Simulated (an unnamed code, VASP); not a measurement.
# Two plane-wave programs on PdC

Contents of INCAR:

```
PREC     = Accurate       # precision mode
ENCUT    = 600            # plane-wave cutoff, eV
EDIFF    = 1E-6           # SCF threshold, eV
ISMEAR   = 0              # smearing method
SIGMA    = 0.1            # smearing width, eV
LREAL    = False          # projectors in reciprocal space
LASPH    = True           # aspherical terms in the spheres
NELM     = 60             # most SCF steps
ALGO     = Normal         # electronic algorithm
ISIF     = 3              # what is computed and relaxed
LWAVE    = False          # write WAVECAR
LCHARG   = False          # write CHGCAR
GGA      = PE             # functional
IBRION   = 2              # ionic algorithm
NSW      = 90             # ionic steps
EDIFFG   = -0.04          # ionic threshold
```

The input KPOINTS:

```
Automatic mesh
0
Gamma
  6 6 6
```

POSCAR

```
PdC
1.0
    3.0731267600      0.0000000000      0.0000000000
    0.0000000000      3.0731267600      0.0000000000
    0.0000000000      0.0000000000      3.0731267600
Pd C
1 1
Direct
    0.0000000000      0.0000000000      0.0000000000
    0.5000000000      0.5000000000      0.5000000000
```

Input for the unnamed code:

```yaml
crystal:
  lattice:
    - [3.07312676, 0.0, 0.0]
    - [0.0, 3.07312676, 0.0]
    - [0.0, 0.0, 3.07312676]
  atoms:
    - { symbol: Pd, position: [0.0, 0.0, 0.0] }
    - { symbol: C, position: [0.5, 0.5, 0.5] }
basis:
  ecutwfc: 420
kpoints:
  mp_grid: { grid: [6, 6, 6] }
hamiltonian:
  xc: pbe
scf:
  occupations: { method: gaussian, width: 0.1 }
  lower_state_search: "off"
output:
  forces: true
  stress: true
  eigenvalues: true
relax:
  adjacent_minimum: "off"
  f_tol: 0.04
  max_steps: 70
  cell: { stress_tol: 0.4 }
```

Alike in both runs: task relaxation of cell and atoms; functional PBE; k mesh 6 × 6 × 6; occupations gaussian, width 0.1 eV; no spin polarisation.

```csv
,VASP,unnamed code
version,VASP 6.6.1,unnamed code
potentials or method,"VASP PAW PBE potentials, release 64 (Pd, C)","scalar-relativistic, plane waves, PAW"
plane-wave cutoff (eV),600,420
valence electrons in the cell,14,22
```

The unnamed code gave:

* gap on the k mesh at the Fermi level, each at its own relaxed structure (eV): none
* relaxed volume (Å³/atom): 10.62
* relaxed cell length with the largest relative difference (Å): 2.770
* energy change over the relaxation (meV/atom): -491

**Question.** Estimate VASP's values.

**Answer.** gap on the k mesh at the Fermi level, each at its own relaxed structure (eV): none; relaxed volume (Å³/atom): 10.58; relaxed cell length with the largest relative difference (Å): 2.766; energy change over the relaxation (meV/atom): -495.

A gap of «none» marks a metal or a gap that the smearing closes. The two sets of potentials don't hold the same shells in valence.

Caveats: the volume moved by over 15 %.

Run times:

- unnamed code: 5 s of wall time on 1 thread of an Arm Neoverse V1, started by `dft run input.yaml --threads 1 --pin off --max-ram 2048MiB --backend cpu --events-out ev --progress --plain --runs-dir out`.

Each time is that of a single run on a host shared with other jobs, which can slow it. The unnamed code's time covers its whole relaxation, of 6 steps. The unnamed code was a development build. These times show the scale of the cost.
